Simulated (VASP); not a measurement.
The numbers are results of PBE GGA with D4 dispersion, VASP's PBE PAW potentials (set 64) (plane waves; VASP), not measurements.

VASP input:

POSCAR:
```
BaTiO3
1.0
  4.0122035463   0.0000000000   0.0000000000
  0.0000000000   4.0122035463   0.0000000000
  0.0000000000   0.0000000000   4.0122035463
Ba Ti O
1 1 3
Cart
  0.0000000000   0.0000000000   0.0000000000
  2.0061017732   2.0061017732   2.0061017732
  2.0061017732   0.0000000000   2.0061017732
  0.0000000000   2.0061017732   2.0061017732
  2.0061017732   2.0061017732   0.0000000000
```

**INCAR**
```
! general
SYSTEM =BaTiO3
PREC   =Accurate
ENCUT  =520
LREAL  =.FALSE.
LASPH  =.TRUE.

! electronic loop
EDIFF  =1E-6
NELM   =100
ALGO   =Normal
LMAXMIX=4

! smearing
ISMEAR =0
SIGMA  =0.05

! functional
GGA    =PE
IVDW   =13

! ions
IBRION =2
NSW    =60
ISIF   =3
EDIFFG =-0.02

! output
LWAVE  =.FALSE.
LCHARG =.FALSE.
```

File KPOINTS:
```
Automatic mesh
0
Gamma
5 5 5
0 0 0
```

POTCAR, in this order: Ba_sv Ti_sv O (PBE.64 set). Program: vasp_std.

Output of the run:

**OSZICAR**
```
       N       E                     dE             d eps       ncg     rms          rms(c)
DAV:   1     0.468455192696E+03    0.46846E+03   -0.21545E+04   480   0.183E+03
DAV:   2     0.192127509773E+01   -0.46653E+03   -0.46030E+03   584   0.501E+02
DAV:   3    -0.489121671663E+02   -0.50833E+02   -0.50785E+02   704   0.151E+02
DAV:   4    -0.509552159525E+02   -0.20430E+01   -0.20420E+01   672   0.284E+01
DAV:   5    -0.510202903362E+02   -0.65074E-01   -0.65072E-01   688   0.371E+00    0.232E+01
DAV:   6    -0.401408689103E+02    0.10879E+02   -0.75852E+01   752   0.765E+01    0.101E+01
DAV:   7    -0.401358931378E+02    0.49758E-02   -0.11911E+01   632   0.249E+01    0.637E+00
DAV:   8    -0.399593499984E+02    0.17654E+00   -0.11375E+00   648   0.102E+01    0.262E+00
DAV:   9    -0.399866105644E+02   -0.27261E-01   -0.21420E-01   624   0.336E+00    0.117E+00
DAV:  10    -0.399747711866E+02    0.11839E-01   -0.82588E-02   648   0.295E+00    0.409E-01
DAV:  11    -0.399736444305E+02    0.11268E-02   -0.85884E-03   704   0.738E-01    0.759E-02
DAV:  12    -0.399736514595E+02   -0.70290E-05   -0.22736E-03   600   0.486E-01    0.791E-02
DAV:  13    -0.399735761623E+02    0.75297E-04   -0.36627E-04   640   0.148E-01    0.133E-02
DAV:  14    -0.399735840721E+02   -0.79098E-05   -0.27431E-05   648   0.479E-02    0.235E-02
DAV:  15    -0.399735783248E+02    0.57473E-05   -0.15645E-05   616   0.376E-02    0.528E-03
DAV:  16    -0.399735780217E+02    0.30310E-06   -0.13919E-06   360   0.803E-03
   1 F= -.41042880E+02 E0= -.41042880E+02  d E =-.410429E+02
```

**OUTCAR**
```
------------------------ aborting loop because EDIFF is reached ----------------------------------------
  Edisp (eV):   -1.06930
  FORCE on cell =-STRESS in cart. coord.  units (eV):
  Direction    XX          YY          ZZ          XY          YZ          ZX
  --------------------------------------------------------------------------------------
  Total      -0.08445    -0.08445    -0.08445    -0.00000    -0.00000    -0.00000
  in kB      -2.09489    -2.09489    -2.09489    -0.00000    -0.00000    -0.00000
  external pressure =       -2.09 kB  Pullay stress =        0.00 kB
  volume of cell :       64.59
      direct lattice vectors                 reciprocal lattice vectors
     4.012203546  0.000000000  0.000000000     0.249239598  0.000000000  0.000000000
     0.000000000  4.012203546  0.000000000     0.000000000  0.249239598  0.000000000
     0.000000000  0.000000000  4.012203546     0.000000000  0.000000000  0.249239598
 POSITION                                       TOTAL-FORCE (eV/Angst)
 -----------------------------------------------------------------------------------
      0.00000      0.00000      0.00000         0.000000      0.000000      0.000000
      2.00610      2.00610      2.00610         0.000000      0.000000      0.000000
      2.00610      0.00000      2.00610         0.000000      0.000000      0.000000
      0.00000      2.00610      2.00610         0.000000      0.000000      0.000000
      2.00610      2.00610      0.00000         0.000000      0.000000      0.000000
 -----------------------------------------------------------------------------------
    total drift:                                0.000000      0.000000     -0.000000
  FREE ENERGIE OF THE ION-ELECTRON SYSTEM (eV)
  ---------------------------------------------------
  free  energy   TOTEN  =       -41.0428800780 eV

  energy  without entropy=      -41.0428800780  energy(sigma->0) =      -41.04288008

 reached required accuracy - stopping structural energy minimisation
```
(Selected blocks of OUTCAR.)

**OUTCAR**
```
 val. band max:        3.6646425255   @ k =   0.4000   0.4000   0.4000

 cond. band min:       5.5048344771   @ k =   0.0000   0.0000   0.0000


 Fermi energy:         3.9609736109

 k-point     1 :       0.0000    0.0000    0.0000
  band No.  band energies     occupation
      1     -52.8958      2.00000
      2     -29.1025      2.00000
      3     -29.1025      2.00000
      4     -29.1025      2.00000
      5     -21.0521      2.00000
      6     -13.0975      2.00000
      7     -12.4188      2.00000
      8     -12.4188      2.00000
      9      -6.2282      2.00000
     10      -6.2282      2.00000
     11      -6.2282      2.00000
     12       1.4740      2.00000
     13       1.4740      2.00000
     14       1.4740      2.00000
     15       2.6993      2.00000
     16       2.6993      2.00000
     17       2.6993      2.00000
     18       3.6262      2.00000
     19       3.6262      2.00000
     20       3.6262      2.00000
     21       5.5048      0.00000
     22       5.5048      0.00000
     23       5.5048      0.00000
     24       7.6268      0.00000

 k-point     2 :       0.2000    0.0000    0.0000
  band No.  band energies     occupation
      1     -52.8954      2.00000
      2     -29.1200      2.00000
      3     -29.1018      2.00000
      4     -29.1018      2.00000
      5     -21.0130      2.00000
      6     -13.1315      2.00000
      7     -12.4064      2.00000
      8     -12.3734      2.00000
      9      -6.1733      2.00000
     10      -6.1733      2.00000
     11      -6.0869      2.00000
     12       0.8785      2.00000
     13       1.3615      2.00000
     14       1.3615      2.00000
     15       2.3248      2.00000
     16       2.3248      2.00000
     17       2.3807      2.00000
     18       2.8124      2.00000
     19       3.3869      2.00000
     20       3.3869      2.00000
     21       5.5569      0.00000
     22       6.1937      0.00000
     23       6.1937      0.00000
     24       7.6293      0.00000
...
```

The band edges are those on the 5×5×5 mesh, which misses the zone corner R (0.5 0.5 0.5), where the valence band of cubic BaTiO3 peaks. The gap between them is therefore too wide for this level.

Unless said otherwise, spin-orbit coupling is left out, though it shifts the bands of the heavy elements here.

The compound is BaTiO3 in the cubic perovskite structure, the ideal cubic form; the compound distorts at low or room temperature. It was relaxed first. The start is the result of an earlier pass.
